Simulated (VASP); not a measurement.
Calculation: PBE GGA, VASP's PBE PAW potentials (set 64) (plane waves; VASP).

VASP ran on this input.

INCAR:
```
SYSTEM = Al, (111) planes slid
PREC = Normal
ENCUT = 400
EDIFF = 1E-6
NELM = 100
ALGO = Normal
LREAL = Auto
LASPH = .TRUE.
ISMEAR = 1
SIGMA = 0.1
GGA = PE
LWAVE = .FALSE.
LCHARG = .FALSE.
NELMIN = 4
SYMPREC = 1E-4
LVHAR = .TRUE.
LORBIT = 11
```

### KPOINTS
```
kpoints
0
Gamma
14 14 2
```

### POSCAR
```
Al, (111) planes slid
1
    2.8637820000     0.0000000000     0.0000000000
   -1.4318910000     2.4801080000     0.0000000000
    0.1789860000     0.1033380000    21.0444170000
Al
9
Direct
  0.9999920000   0.9999960000   0.0001000000
  0.6573990000   0.3287000000   0.1112110000
  0.3148060000   0.6574030000   0.2223220000
  0.9722140000   0.9861070000   0.3334330000
  0.6296210000   0.3148110000   0.4445440000
  0.2870290000   0.6435140000   0.5556560000
  0.9444360000   0.9722180000   0.6667670000
  0.6018440000   0.3009220000   0.7778780000
  0.2592510000   0.6296250000   0.8889890000
```

POTCAR, in this order: Al (PBE.64 set). Program: vasp_std. Read from the step before: WAVECAR.

Output

File OSZICAR:
```
       N       E                     dE             d eps       ncg     rms          rms(c)
DAV:   1    -0.336656379272E+02   -0.33666E+02   -0.27299E-03  4430   0.214E-01    0.465E-02
DAV:   2    -0.336723048292E+02   -0.66669E-02   -0.72970E-02  4952   0.109E+00    0.198E-01
DAV:   3    -0.336651666736E+02    0.71382E-02   -0.46810E-02  5320   0.893E-01    0.608E-03
DAV:   4    -0.336652471246E+02   -0.80451E-04   -0.84885E-04  4546   0.758E-02    0.325E-03
DAV:   5    -0.336652517236E+02   -0.45990E-05   -0.65197E-05  4442   0.177E-02    0.224E-03
DAV:   6    -0.336652517878E+02   -0.64212E-07   -0.67417E-06  3752   0.714E-03
   1 F= -.33665252E+02 E0= -.33665121E+02  d E =-.393535E-03
```

File OUTCAR:
```
------------------------ aborting loop because EDIFF is reached ----------------------------------------
  FORCE on cell =-STRESS in cart. coord.  units (eV):
  Direction    XX          YY          ZZ          XY          YZ          ZX
  --------------------------------------------------------------------------------------
  Total       -0.3393881     -0.2600008     -1.2151672     -0.0687515     -0.0884003     -0.1531137
  in kB       -3.6379754     -2.7870052    -13.0256427     -0.7369620     -0.9475818     -1.6412598
  external PRESSURE =      -6.4835411 kB  Pullay stress =       0.0000000 kB
  volume of cell :      149.47
      direct lattice vectors                 reciprocal lattice vectors
     2.863782000  0.000000000  0.000000000     0.349188590  0.201604124 -0.003959874
    -1.431891000  2.480108000  0.000000000     0.000000000  0.403208247 -0.001979942
     0.178986000  0.103338000 21.044417000     0.000000000  0.000000000  0.047518541
 POSITION                                       TOTAL-FORCE (eV/Angst)
 -----------------------------------------------------------------------------------
      1.43189      2.48011      0.00210        -0.071301     -0.041166      0.037926
      1.43189      0.82670      2.34037        -0.009922     -0.005728     -0.001654
     -0.00000      1.65340      4.67864         0.003160      0.001825      0.005157
      1.43189      2.48011      7.01690        -0.003334     -0.001925      0.001826
      1.43189      0.82670      9.35517         0.000000     -0.000000      0.000000
      0.00000      1.65340     11.69346         0.003334      0.001925     -0.001826
      1.43189      2.48011     14.03172        -0.003160     -0.001825     -0.005157
      1.43189      0.82670     16.36999         0.009922      0.005728      0.001654
      0.00000      1.65340     18.70826         0.071301      0.041166     -0.037926
 -----------------------------------------------------------------------------------
    total drift:                               -0.000085     -0.000056      0.000001
  FREE ENERGIE OF THE ION-ELECTRON SYSTEM (eV)
  ---------------------------------------------------
  free  energy   TOTEN  =       -33.6652517878 eV

  energy  without entropy=      -33.6648582527  energy(sigma->0) =      -33.66512061

 total charge

# of ion       s       p       d       tot
------------------------------------------
    1        0.429   0.338   0.000   0.766
    2        0.428   0.337   0.000   0.765
    3        0.428   0.337   0.000   0.765
    4        0.428   0.337   0.000   0.765
    5        0.428   0.337   0.000   0.765
    6        0.428   0.337   0.000   0.765
    7        0.428   0.337   0.000   0.765
    8        0.428   0.337   0.000   0.765
    9        0.429   0.338   0.000   0.766
--------------------------------------------------
tot          3.854   3.035   0.000   6.890
```
(Selected blocks of OUTCAR.)

The cell is a supercell, built from Al (fcc). VASP warned that the highest band is occupied, so more bands are needed.
